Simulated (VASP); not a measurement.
Data:

```
Ga36N35S
1.0
    4.86832    -8.43217     0.00000
    4.86832     8.43217     0.00000
    0.00000     0.00000    10.55628
Ga N S
36 35 1
Direct
  0.22222   0.11111   0.25000
  0.11111   0.22222   0.00000
  0.22222   0.11111   0.75000
  0.11111   0.22222   0.50000
  0.22222   0.44444   0.25000
  0.11111   0.55556   0.00000
  0.22222   0.44444   0.75000
  0.11111   0.55556   0.50000
  0.22222   0.77778   0.25000
  0.11111   0.88889   0.00000
  0.22222   0.77778   0.75000
  0.11111   0.88889   0.50000
  0.55556   0.11111   0.25000
  0.44444   0.22222   0.00000
  0.55556   0.11111   0.75000
  0.43985   0.22037   0.50448
  0.55714   0.44599   0.24612
  0.44444   0.55556   0.00000
  0.55556   0.44444   0.75000
  0.44089   0.54867   0.50000
  0.55556   0.77778   0.25000
  0.44444   0.88889   0.00000
  0.55556   0.77778   0.75000
  0.44444   0.88889   0.50000
  0.88889   0.11111   0.25000
  0.77778   0.22222   0.00000
  0.88889   0.11111   0.75000
  0.77778   0.22222   0.50000
  0.88889   0.44444   0.25000
  0.77778   0.55556   0.00000
  0.88889   0.44444   0.75000
  0.78342   0.55780   0.50173
  0.88889   0.77778   0.25000
  0.77778   0.88889   0.00000
  0.88889   0.77778   0.75000
  0.77778   0.88889   0.50000
  0.21825   0.10856   0.43729
  0.11111   0.22222   0.18850
  0.22222   0.11111   0.93850
  0.11111   0.22222   0.68850
  0.21819   0.44241   0.44138
  0.11111   0.55556   0.18850
  0.22222   0.44444   0.93850
  0.11111   0.55556   0.68850
  0.22222   0.77778   0.43850
  0.11111   0.88889   0.18850
  0.22222   0.77778   0.93850
  0.11111   0.88889   0.68850
  0.55045   0.10846   0.43933
  0.44204   0.22024   0.19147
  0.55556   0.11111   0.93850
  0.44383   0.21769   0.68472
  0.44592   0.55415   0.18767
  0.55556   0.44444   0.93850
  0.44203   0.55382   0.68978
  0.55332   0.77446   0.44067
  0.44444   0.88889   0.18850
  0.55556   0.77778   0.93850
  0.44444   0.88889   0.68850
  0.88889   0.11111   0.43850
  0.77778   0.22222   0.18850
  0.88889   0.11111   0.93850
  0.77778   0.22222   0.68850
  0.89175   0.45050   0.43782
  0.77953   0.55312   0.19309
  0.88889   0.44444   0.93850
  0.77943   0.56036   0.68767
  0.89070   0.78189   0.43487
  0.77778   0.88889   0.18850
  0.88889   0.77778   0.93850
  0.77778   0.88889   0.68850
  0.55803   0.44492   0.44241
```
Cell charge -3.

The numbers are results of PBE GGA, VASP's PBE PAW potentials (set 64) (plane waves; VASP), not measurements. Run with PREC = Normal, LREAL = Auto, ISYM = 0, NELECT = 292.0, EDIFF = 1E-5, 400 eV cut-off, 1×1×1 Γ-centred mesh, Gaussian smearing of 0.050 eV, potentials Ga N S.

The cell is charged, with a uniform compensating background. The supercell is sampled at Γ alone, which is coarse: total energies, pressure and levels can be off, energies of defects by several tenths of an eV.

Question: The ions are relaxed. Which structure does the run end with?

Answer: 
```
Ga36N35S
1.0
    4.86832    -8.43217     0.00000
    4.86832     8.43217     0.00000
    0.00000     0.00000    10.55628
Ga N S
36 35 1
Direct
  0.22166   0.11030   0.24919
  0.11014   0.22169   0.00155
  0.21852   0.10889   0.75211
  0.10952   0.22135   0.49982
  0.22178   0.44457   0.24921
  0.11118   0.55576   0.00100
  0.21852   0.44269   0.75204
  0.11112   0.55558   0.49955
  0.22213   0.77763   0.25061
  0.11122   0.88856   0.00104
  0.22209   0.77758   0.75032
  0.11115   0.88871   0.49954
  0.55511   0.11030   0.24921
  0.44337   0.22019   0.99524
  0.55665   0.10877   0.75202
  0.42725   0.18800   0.50984
  0.55549   0.44432   0.22260
  0.44335   0.55627   0.99529
  0.55551   0.44424   0.74178
  0.42721   0.57246   0.50984
  0.55521   0.77798   0.24917
  0.44397   0.88848   0.00100
  0.55678   0.78077   0.75204
  0.44423   0.88865   0.49957
  0.88879   0.11104   0.25219
  0.77797   0.22168   0.00150
  0.88854   0.11087   0.75016
  0.77830   0.22154   0.49976
  0.88945   0.44461   0.24916
  0.77963   0.55641   0.99527
  0.89082   0.44288   0.75200
  0.81191   0.57258   0.50982
  0.88942   0.77804   0.24920
  0.77806   0.88949   0.00150
  0.89081   0.78109   0.75204
  0.77834   0.89005   0.49976
  0.21736   0.10798   0.43769
  0.11032   0.22176   0.18936
  0.22027   0.11018   0.93945
  0.11037   0.22171   0.68932
  0.21733   0.44251   0.43770
  0.11128   0.55586   0.18840
  0.22031   0.44324   0.93941
  0.11115   0.55562   0.68928
  0.22216   0.77765   0.43884
  0.11123   0.88850   0.18843
  0.22212   0.77761   0.93884
  0.11114   0.88858   0.68930
  0.55705   0.10795   0.43771
  0.44087   0.21530   0.18323
  0.55638   0.11013   0.93937
  0.44056   0.21478   0.69443
  0.44101   0.55871   0.18325
  0.55550   0.44430   0.93492
  0.44064   0.55875   0.69444
  0.55716   0.78231   0.43767
  0.44389   0.88848   0.18840
  0.55647   0.77934   0.93940
  0.44405   0.88844   0.68930
  0.88866   0.11097   0.43947
  0.77792   0.22178   0.18936
  0.88869   0.11094   0.93899
  0.77769   0.22184   0.68926
  0.89186   0.44271   0.43765
  0.78444   0.55885   0.18323
  0.88954   0.44329   0.93938
  0.78492   0.55906   0.69441
  0.89189   0.78241   0.43768
  0.77802   0.88943   0.18936
  0.88962   0.77946   0.93940
  0.77778   0.88905   0.68926
  0.55551   0.44437   0.44448
```
Cell charge -3.

Question: How much energy does the relaxation gain?

Answer: The energy (σ→0) changes by -49.7 meV/atom, in 42 ionic steps.

The cell is a supercell with a defect, built from GaN (wurtzite): S_N, charge -3. The run is not spin-polarised, so no state with unpaired spins was tried.
